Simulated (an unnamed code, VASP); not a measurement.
## Cross-check of WS2 (2H-WS2 bilayer, 2H (AA')) between VASP and the unnamed code

Aim: how closely do two programs agree when they are given the same cell, functional and k mesh? Of the first pair: The structure shown is the start of the unnamed-code relaxation below; VASP solves that cell, so the two are compared at the walk's first step.

Program: the unnamed code. Level of theory: plane waves, with VASP 6.6.1 beside it; PBE with D3(BJ). Results are calculated unless marked as measured.

## 1. The starting structure

The cell holds 6 atoms: 4 S and 2 W. Its edges and angles: a = 3.180 Å, b = 3.180 Å, c = 43.702 Å, α = 90.0°, β = 90.0°, γ = 120.0°. Vacuum lies along c. The height across the vacuum is the one that the program set for its solve, not the one typed.

## 2. The unnamed code: relaxation, PBE with D3(BJ)

The unnamed code runs on its default PAW (the set named soft_2) files.

The two programs are compared at the cell with which this relaxation starts, whose forces are those of its first step.

The input, input.yaml:

```yaml
crystal:
  lattice:
    - [3.18, 0.0, 0.0]
    - [-1.59, 2.753960784, 0.0]
    - [0.0, 0.0, 27.9512404648]
  atoms:
    - { symbol: S, position: [0.3333333333, 0.6666666667, 0.3219892874] }
    - { symbol: W, position: [0.0, 0.0, 0.3841622031] }
    - { symbol: S, position: [0.3333333333, 0.6666666667, 0.4463351188] }
    - { symbol: S, position: [0.0, 0.0, 0.5536648812] }
    - { symbol: W, position: [0.3333333333, 0.6666666667, 0.6158377969] }
    - { symbol: S, position: [0.0, 0.0, 0.6780107126] }
  periodic: [true, true, false]
kpoints:
  mp_grid: { grid: [12, 12, 1] }
hamiltonian:
  xc: pbe
  dispersion: d3bj
scf:
  occupations: { method: fermi_dirac, width: 0.05 }
  convergence: { dr2_threshold: 1.0e-09 }
relax:
  f_tol: 0.004
  max_steps: 90
  cell: {}
output:
  write_potential: true
  write_density: true
  volumetric_format: npy
```

Run with:

```sh
$ dft run input.yaml --threads 4 --pin off --max-ram 6144MiB --backend cpu --events-out ev --progress --plain --runs-dir out
```

Numbers of over 12 decimals in the logs are rounded to 6 here.

What it wrote:

```text
Warning: crystal.periodic: the lattice vector that does not repeat stood 0.000° off the slab's normal, 27.951 Å along it as the deck builds it. The run solves the slab on a vector along the normal, 43.702 Å long, with every atom where it was (on the deck's vector they left 18.00 Å outside them, and the widest stretch free of ions among them is 3.00 Å). A fractional position that the run reports is one of the run's ce [...]
Warning: relax.cell: scf.convergence.dr2_threshold = 1e-9 eV is looser than the 1.50734076403e-10 eV advised for a relaxation that steers and ends on the stress (1e-10 eV for each atom of the cell: 6, times the square of relax.cell.stress_2d_tol = 0.05 N/m over 20.0 Å (the atoms' height at the walk's start and 5 Å past either face), 2.506e-2 GPa, over a crystal's default 0.05). What an SCF threshold leaves in a stress goes as its square root, and in the free energy as the threshold itself, and one threshold admits the most on a small cell: [figures from the program's tests cut] Set scf.convergence.dr2_threshold to 1.50734076403e-10 eV or tighter. [rest of the remark cut]
crystal.periodic: the lattice vector that does not repeat stood 0.000° off the slab's normal, 27.951 Å along it as the deck builds it. The run solves the slab on a vector along the normal, 43.702 Å long, with every atom where it was (on the deck's vector they left 18.00 Å outside them, and the widest stretch free of ions among them is 3.00 Å). A fractional position that the run reports is one of the run's cell, which [...]
Engine: dft, aarch64-unknown-linux-gnu
Pseudopotentials: kind: paw
Pseudopotential: S, paw, valence charge 6, recommended cutoff 420 eV (normal), S.paw
Pseudopotential: W, paw, valence charge 14, recommended cutoff 420 eV (normal), W.paw
Functional definition: PBE
  parameter kappa = 0.804
  parameter beta = 0.066725
  exchange = pbe_x(kappa = kappa, mu = beta*pi^2/3)
  correlation = pbe_c(beta = beta)
Crystal: 6 atoms, lattice volume = 382.729 Å³
[...]
SCF iter   6: F=—  HF=-24385.004497 eV  |F-HF|=—  |Δ(HF+E_count)|=   1.13e-4  Δρ=1.60e-4  dr2=1.23e-4  ethr=1.90e-7  ⟨swp⟩=3.1  Hψ=1363  notcnv=0
SCF iter   7: F=—  HF=-24385.004447 eV  |F-HF|=—  |Δ(HF+E_count)|=   5.03e-5  Δρ=5.30e-5  dr2=1.20e-5  ethr=1.90e-7  ⟨swp⟩=3.0  Hψ=1262  notcnv=0
SCF iter   8: F=—  HF=-24385.004450 eV  |F-HF|=—  |Δ(HF+E_count)|=   3.09e-6  Δρ=6.80e-6  dr2=2.89e-7  ethr=2.30e-8  ⟨swp⟩=3.4  Hψ=1351  notcnv=0
SCF iter   9: F=—  HF=-24385.004234 eV  |F-HF|=—  |Δ(HF+E_count)|=   2.16e-4  Δρ=2.17e-6  dr2=2.74e-8  ethr=5.55e-10  ⟨swp⟩=3.8  Hψ=1592  notcnv=0
SCF iter  10: F=-24385.004234 eV  HF=-24385.004234 eV  |F-HF|=2.44e-10  |Δ(HF+E_count)|=   4.29e-9  Δρ=2.73e-7  dr2=3.47e-10  ethr=1.92e-12  ⟨swp⟩=13.0  Hψ=6722  notcnv=0
SCF 5 converged in 10 iterations: F = -24385.004234 eV  dr2 = 3.47e-10
relax step   5: F+E_penalty+E_count = -24385.00423409 eV  Δ(F+E_penalty+E_count) = -3.550e-3 eV  max|allowed force component| = 7.055e-3 eV/Å  Δτ_max = 0.0376 Å  P = +0.045 N/m  Ω = 377.009 Å³  energy of the carried Pulay correction = +2.433e-4 eV  fix = [c, alpha, beta]  reactions: c +0.000 N/m  (10 SCF iters, accepted)
[...]
relax step   6: F+E_penalty+E_count = -24385.00431521 eV  Δ(F+E_penalty+E_count) = -8.112e-5 eV  max|allowed force component| = 1.721e-3 eV/Å  Δτ_max = 0.0103 Å  P = +0.012 N/m  Ω = 377.143 Å³  energy of the carried Pulay correction = +2.375e-4 eV  fix = [c, alpha, beta]  reactions: c +0.000 N/m  (9 SCF iters, accepted)
[...]
relax step   7: F+E_penalty+E_count = -24385.00405000 eV  Δ(F+E_penalty+E_count) = +2.652e-4 eV  max|allowed force component| = 1.725e-3 eV/Å  Δτ_max = 0.0000 Å  P = +0.016 N/m  Ω = 377.143 Å³  fix = [c, alpha, beta]  reactions: c +0.000 N/m  stress off target by 1.57e-2 N/m on what of the cell is left free  SCF on the basis re-selected at this cell (its energy is not comparable with the rows above)  (4 SCF iters)
basis re-selected at this cell: Δ(F+E_penalty+E_count) = +2.652e-4 eV, ΔP = +0.004 N/m vs the last step (what re-selecting the basis moved, of the pressure what is left beyond the Pulay correction that the steps carried, after the strain that the cell walked since its last selection, with what the two solves' SCF thresholds leave and, on support functions, any second-order correction that the steps lacked; it is no m [...]
SCF converged after 4 iterations
Free energy (F): -24385.004050 eV
Harris-Foulkes:  -24385.004050 eV  (|F-HF|=8.00e-11)
Internal energy: -24385.004050 eV  (E = F + TS)
E sigma→0 (E₀):  -24385.004050 eV
Entropy (-TS):   -0.000000 eV (-0.000 meV/atom)
Fermi energy:    -4.633452 eV
--- Per-component energies (eV) ---
  E_band       = -1244.904794
  E_kinetic    = 1333.576564
  E_local      = -206297.820522  (includes V_loc(G=0)·N_el)
  E_nonlocal   = 114.699214
  E_hartree    = 102352.738210
  E_xc         = -924.726007
  E_vxc        = -830.615237  (∫ρ·V_xc dr)
  E_paw        = -19526.293662  (= ΣΔE_a)
  E_vpaw       = -270.222642  (= ΣTr[D̂ρ^β])
  E_aug_tail   = -0.000125  (compensation charges beyond the density's cutoff)
  E_ewald      = 98565.039319
  E_disp       = -2.217044  (pairwise vdW)
  E_smearing   = -0.000000  (= −TS)
  E_closure    = -0.000000  (closes the sum)
  Σ components = -24385.004050   (vs F -24385.004050, Δ=0.00e0)
--- Forces (eV/Å), atoms counted from 1 ---
  atom   1  S     -0.00000000    -0.00000000     0.00061115
  atom   2  W     -0.00000000     0.00000000    -0.00172453
  atom   3  S      0.00000000    -0.00000000    -0.00016520
  atom   4  S      0.00000000     0.00000000     0.00016520
  atom   5  W      0.00000000    -0.00000000     0.00172453
  atom   6  S      0.00000000     0.00000000    -0.00061115
  max |Σ_I F_I| component: 4.63e-18 eV/Å
--- 2D stress c σ (N/m, compression-positive) ---
        0.015689       0.000000       0.000000
        0.000000       0.015689      -0.000000
        0.000000      -0.000000       0.000000
  P = ½ c Tr σ = 0.0157 N/m
--- Band table (eV; the first three rows and the last of 19) ---
  k-point 0: bands = ["-79.6100", "-79.6100", "-43.9078", "-43.9078", "-43.7276", "-43.7276", "-43.7276", "-43.7276", "-20.6245", "-20.4808", "-19.0394", "-18.7856", "-12.4641", "-11.8639", "-8.5142", "-8.5142", "-8.5050", "-8.5050", "-8.4571", "-7.3022", "-7.2767", "-7.2767", "-7.2436", "-7.2436", "-6.0172", "-5.2666", "-2.7686", "-2.7686", "-2.7507", "-2.7507", "-2.6657", "-2.6657"]
  k-point 1: bands = ["-79.6087", "-79.6087", "-43.9033", "-43.9032", "-43.7526", "-43.7526", "-43.7334", "-43.7334", "-20.5069", "-20.3630", "-18.9909", "-18.7449", "-12.3248", "-11.7244", "-8.8229", "-8.8075", "-8.6850", "-8.4007", "-8.3875", "-7.9217", "-7.4637", "-7.4278", "-7.2021", "-6.8949", "-6.0355", "-5.4342", "-2.8995", "-2.8672", "-2.8540", "-2.7979", "-2.7933", "-2.6696"]
  k-point 2: bands = ["-79.6053", "-79.6053", "-43.8909", "-43.8909", "-43.8201", "-43.8201", "-43.7492", "-43.7492", "-20.1710", "-20.0279", "-18.8526", "-18.6296", "-11.9475", "-11.3542", "-9.5427", "-9.5032", "-9.1814", "-8.6595", "-8.0918", "-8.0642", "-7.8948", "-7.8566", "-7.2871", "-6.8877", "-6.1929", "-5.9503", "-3.4202", "-3.1254", "-3.0246", "-2.8824", "-2.8697", "-2.6386"]
  k-point 18: bands = ["-79.5888", "-79.5888", "-43.9979", "-43.9979", "-43.9627", "-43.9627", "-43.8317", "-43.8317", "-18.0209", "-18.0209", "-17.9438", "-17.9438", "-11.5905", "-11.4896", "-11.1383", "-11.1383", "-10.3097", "-10.1651", "-9.6777", "-9.6777", "-8.9924", "-8.9924", "-8.0862", "-8.0862", "-5.7603", "-5.6399", "-3.7600", "-3.7600", "-2.7685", "-2.0923", "-1.6634", "-1.6634"]
  the weakly bound empty levels are not read free of the cell's end (no_gap_told)
--- Relaxed structure (6 steps of the walk, 5 accepted, 1 SCFs on fresh bases) ---
  F+E_penalty+E_count = -24385.00405000 eV   max|allowed force component| = 1.725e-3 eV/Å   (the final SCF, on the basis selected at the relaxed cell)
  cell:  # Å, volume = 377.1427 Å³
    - [3.156709, 0, 0]
    - [-1.578354, 2.733790, 0]
    - [0, 0, 43.702481]
  atoms:
    - { symbol: S, position: [0.333333, 0.666667, 0.214138] }
    - { symbol: W, position: [-4.396537825741375e-17, -2.7755575615628907e-17, 0.250213] }
    - { symbol: S, position: [0.333333, 0.666667, 0.286243] }
    - { symbol: S, position: [-4.6653866776437695e-17, -2.7755575615628926e-17, 0.353337] }
    - { symbol: W, position: [0.333333, 0.666667, 0.389367] }
    - { symbol: S, position: [-5.042984162756603e-17, -2.7755575615628926e-17, 0.425442] }
```

Elapsed: 36 s, on 4 threads of Arm Neoverse V2, shared host.

## 3. VASP: single point, PBE with D3(BJ), start cell, pair 1

The same cell, functional, mesh and smearing now go to VASP, with its own data sets.

Lines of VASP's logs that name or quote its potential files are left out.

The input, INCAR:

```
SYSTEM = WS2
PREC = Accurate
ENCUT = 520
EDIFF = 1E-06
NELM = 120
ISMEAR = -1
SIGMA = 0.05
LREAL = .FALSE.
ALGO = Normal
GGA = PE
IVDW = 12
NBANDS = 24
LASPH = .TRUE.
LORBIT = 11
LWAVE = .FALSE.
LCHARG = .FALSE.
ISIF = 2
LDIPOL = .TRUE.
IDIPOL = 3
DIPOL = 0.5 0.5 0.32
LVHAR = .TRUE.
GGA_COMPAT = .FALSE.
EFERMI = MIDGAP
NELMDL = -8
KPAR = 2
```

The input, POSCAR:

```
WS2
1.0
    3.1800000000      0.0000000000      0.0000000000
   -1.5900000000      2.7539610000      0.0000000000
    0.0000000000      0.0000000000     43.7024810000
S W
4 2
Direct
    0.3333333333      0.6666666667      0.2059379649
    0.3333333333      0.6666666667      0.2854670882
    0.0000000000      0.0000000000      0.3541130766
    0.0000000000      0.0000000000      0.4336421999
    0.0000000000      0.0000000000      0.2457025266
    0.3333333333      0.6666666667      0.3938776382
```

The input, KPOINTS:

```
Automatic mesh
0
Gamma
12 12 1
0 0 0
```

PAW data sets: S and W (PBE family, release 64).

Run with:

```sh
$ mpirun -np 2 vasp_std
```

What it wrote:

```text
[banner, memory and clock lines left out]
running    2 mpi-ranks, on    1 nodes
 distrk:  each k-point on    1 cores,    2 groups
 distr:  one band on    1 cores,    1 groups

 POSCAR found type information on POSCAR S W
 POSCAR found :  2 types and       6 ions
 LDA part: xc-table for (Slater+PW92), standard interpolation
 POSCAR, INCAR and KPOINTS ok, starting setup
 FFT: planning ... GRIDC
 FFT: planning ... GRID_SOFT
 FFT: planning ... GRID
 WAVECAR not read
 entering main loop
       N       E                     dE             d eps       ncg     rms          rms(c)
DAV:   1     0.281264853673E+03    0.28126E+03   -0.12431E+04   912   0.112E+03
DAV:   2    -0.838825092856E+01   -0.28965E+03   -0.27997E+03  1424   0.215E+02
DAV:   3    -0.486745880042E+02   -0.40286E+02   -0.40014E+02  1168   0.924E+01
DAV:   4    -0.498010239224E+02   -0.11264E+01   -0.11202E+01  1304   0.188E+01
DAV:   5    -0.498379973305E+02   -0.36973E-01   -0.36948E-01  1272   0.315E+00
DAV:   6    -0.498389693795E+02   -0.97205E-03   -0.97112E-03  1312   0.549E-01
DAV:   7    -0.498390230993E+02   -0.53720E-04   -0.53714E-04  1336   0.110E-01
DAV:   8    -0.498390246797E+02   -0.15804E-05   -0.15801E-05  1168   0.161E-02    0.314E+01
DAV:   9    -0.472697921213E+02    0.25692E+01   -0.17775E+01  1312   0.199E+01    0.146E+01
DAV:  10    -0.469660870728E+02    0.30371E+00   -0.10525E+01  1248   0.170E+01    0.921E+00
DAV:  11    -0.464544001010E+02    0.51169E+00   -0.14959E+00  1280   0.716E+00    0.136E+00
DAV:  12    -0.464543449795E+02    0.55122E-04   -0.24446E-01  1280   0.239E+00    0.577E-01
DAV:  13    -0.464497320610E+02    0.46129E-02   -0.25216E-02  1304   0.942E-01    0.433E-01
DAV:  14    -0.464491710623E+02    0.56100E-03   -0.36958E-03  1224   0.354E-01    0.111E-01
[...]
DAV:  20    -0.464488700711E+02   -0.11388E-03   -0.13122E-05  1096   0.134E-02    0.537E-03
DAV:  21    -0.464489170316E+02   -0.46960E-04   -0.16723E-06   928   0.637E-03    0.333E-03
DAV:  22    -0.464489544450E+02   -0.37413E-04   -0.37059E-06   968   0.604E-03    0.444E-03
DAV:  23    -0.464489776657E+02   -0.23221E-04   -0.55761E-07   816   0.283E-03    0.240E-03
DAV:  24    -0.464489991966E+02   -0.21531E-04   -0.84645E-07   792   0.271E-03    0.163E-03
DAV:  25    -0.464490087106E+02   -0.95140E-05   -0.22575E-07   728   0.152E-03    0.134E-03
DAV:  26    -0.464490159808E+02   -0.72702E-05   -0.33517E-07   744   0.172E-03    0.419E-04
DAV:  27    -0.464490168457E+02   -0.86492E-06   -0.28772E-08   576   0.102E-03
   1 F= -.48521709E+02 E0= -.48521709E+02  d E =-.684118E-06
```

Parts of OUTCAR (step 3):

```text
ion  position               nearest neighbor table
   1  0.333  0.667  0.206-   5 2.53   5 2.53   5 2.53
   2  0.333  0.667  0.285-   5 2.53   5 2.53   5 2.53
   3  0.000  0.000  0.354-   6 2.53   6 2.53   6 2.53
   4  0.000  0.000  0.434-   6 2.53   6 2.53   6 2.53
   5  0.000  0.000  0.246-   2 2.53   2 2.53   1 2.53   1 2.53   2 2.53   1 2.53
   6  0.333  0.667  0.394-   3 2.53   3 2.53   4 2.53   4 2.53   3 2.53   4 2.53

  LATTYP: Found a hexagonal cell.
 ALAT       =     3.1800000000
 C/A-ratio  =    13.7429185535

 Subroutine GETGRP returns: Found 12 space group operations
 (whereof  6 operations were pure point group operations)

The static configuration has the point symmetry C_3v.
 The point group associated with its full space group is D_3d.

 Found     19 irreducible k-points:

   k-points           NKPTS =     19   k-points in BZ     NKDIM =     19   number of bands    NBANDS=     24

   dimension x,y,z NGX =    24 NGY =   24 NGZ =  336
   dimension x,y,z NGXF=    48 NGYF=   48 NGZF=  672

   ENCUT  =  520.0 eV  38.22 Ry    6.18 a.u.   5.91  5.91 81.26*2*pi/ulx,y,z

   NELECT =      36.0000    total number of electrons

 k-points in reciprocal lattice and weights: Automatic mesh
   0.00000000  0.00000000  0.00000000       0.007
   0.08333333  0.00000000  0.00000000       0.042
   0.16666667 -0.00000000  0.00000000       0.042
   0.25000000  0.00000000  0.00000000       0.042
   0.33333333  0.00000000  0.00000000       0.042
   0.41666667 -0.00000000  0.00000000       0.042
   0.50000000  0.00000000  0.00000000       0.021
   0.08333333  0.08333333  0.00000000       0.042
   0.16666667  0.08333333  0.00000000       0.083
[...]
0.33333333  0.25000000  0.00000000       0.083
   0.33333333  0.33333333  0.00000000       0.014

 dipolmoment           0.000000      0.000000      0.000001 electrons x Angstroem

 average (electrostatic) potential at core
       1 -93.8511       2 -93.8681       3 -93.8681       4 -93.8511       5 -48.4459
       6 -48.4459

 E-fermi :  -1.7740

 k-point     1 :       0.0000    0.0000    0.0000
  band No.  band energies     occupation
    ...
     14      -3.3456      2.00000
     15      -3.3159      2.00000
     16      -3.3159      2.00000
     17      -3.2386      2.00000
     18      -2.6254      2.00000
     19       0.0728      0.00000
     20       0.0728      0.00000
     21       0.1584      0.00000
     22       0.1584      0.00000
     23       0.3435      0.00000
    ...

 k-point     2 :       0.0833    0.0000    0.0000
  band No.  band energies     occupation
    ...
     14      -3.4919      2.00000
     15      -3.4628      2.00000
     16      -3.4285      2.00000
     17      -3.2090      2.00000
     18      -2.7001      2.00000
     19      -0.1836      0.00000
     20      -0.1376      0.00000
     21      -0.0115      0.00000
     22       0.0844      0.00000
     23       0.2263      0.00000
    ...

 k-point     3 :       0.1667   -0.0000    0.0000
  band No.  band energies     occupation
    ...
     14      -3.8999      2.00000
     15      -3.8836      2.00000
     16      -3.7352      2.00000
     17      -3.2367      2.00000
     18      -2.9934      2.00000
     19      -0.7252      0.00000
     20      -0.4708      0.00000
     21      -0.1759      0.00000
     22      -0.0682      0.00000
     23       0.1410      0.00000
    ...

 Edisp (eV)   -2.07269

  Total      -7.71460    -7.71460   -19.54996     0.00000     0.00000     0.00000
  in kB     -32.29483   -32.29484   -81.83996     0.00000     0.00000     0.00000
  external pressure =      -48.81 kB  Pullay stress =        0.00 kB

  energy-cutoff  :      520.00
  volume of cell :      382.73
      direct lattice vectors                 reciprocal lattice vectors
     3.180000000  0.000000000  0.000000000     0.314465409  0.181556674  0.000000000
    -1.590000000  2.753961000  0.000000000     0.000000000  0.363113348  0.000000000
     0.000000000  0.000000000 43.702481000     0.000000000  0.000000000  0.022881996

 POSITION                                       TOTAL-FORCE (eV/Angst)
 -----------------------------------------------------------------------------------
     -0.00000      1.83597      9.00000        -0.000000     -0.000000      2.771925
     -0.00000      1.83597     12.47562        -0.000000      0.000000     -2.736074
      0.00000      0.00000     15.47562         0.000000     -0.000000      2.736074
      0.00000      0.00000     18.95124         0.000000      0.000000     -2.771925
      0.00000      0.00000     10.73781        -0.000000      0.000000      0.019402
     -0.00000      1.83597     17.21343         0.000000     -0.000000     -0.019402
 -----------------------------------------------------------------------------------
    total drift:                                0.000000     -0.000000      0.000012

  FREE ENERGIE OF THE ION-ELECTRON SYSTEM (eV)
  ---------------------------------------------------
  free  energy   TOTEN  =       -48.5217091513 eV

  energy  without entropy=      -48.5217084672  energy(sigma->0) =      -48.52170881

 vacuum level on the upper side and lower side of the slab         3.162         3.162

 total charge
# of ion       s       p       d       tot
------------------------------------------
    1        1.365   2.285   0.000   3.650
    2        1.366   2.283   0.000   3.650
    3        1.366   2.283   0.000   3.650
    4        1.365   2.285   0.000   3.650
    5        0.510   0.590   3.985   5.084
    6        0.510   0.590   3.985   5.084
--------------------------------------------------
tot          6.482  10.316   7.969  24.767

[... 3 further parts left out ...]
```

This run has no spin polarisation, so a moment on W, if there is one, isn't seen. The data set W keeps the semicore shell frozen, which is cheaper and a little less accurate.

(Part 1 of 2 ends here.)

[Lines on the potential files, build, host, timing and source positions are cut from VASP's logs without a mark.]

[Logs are printed without paths, hosts, clocks, repeated set-up lines and the standing remarks that a program may print on its own settings, such as how far it seeks lower states.]

[Hosts, paths, dates, database ids (printed as entryN), source tags and the programs' standing remarks are cut or masked in the printed files.]

[VASP runs that did not converge can be left out without a line of their own.]
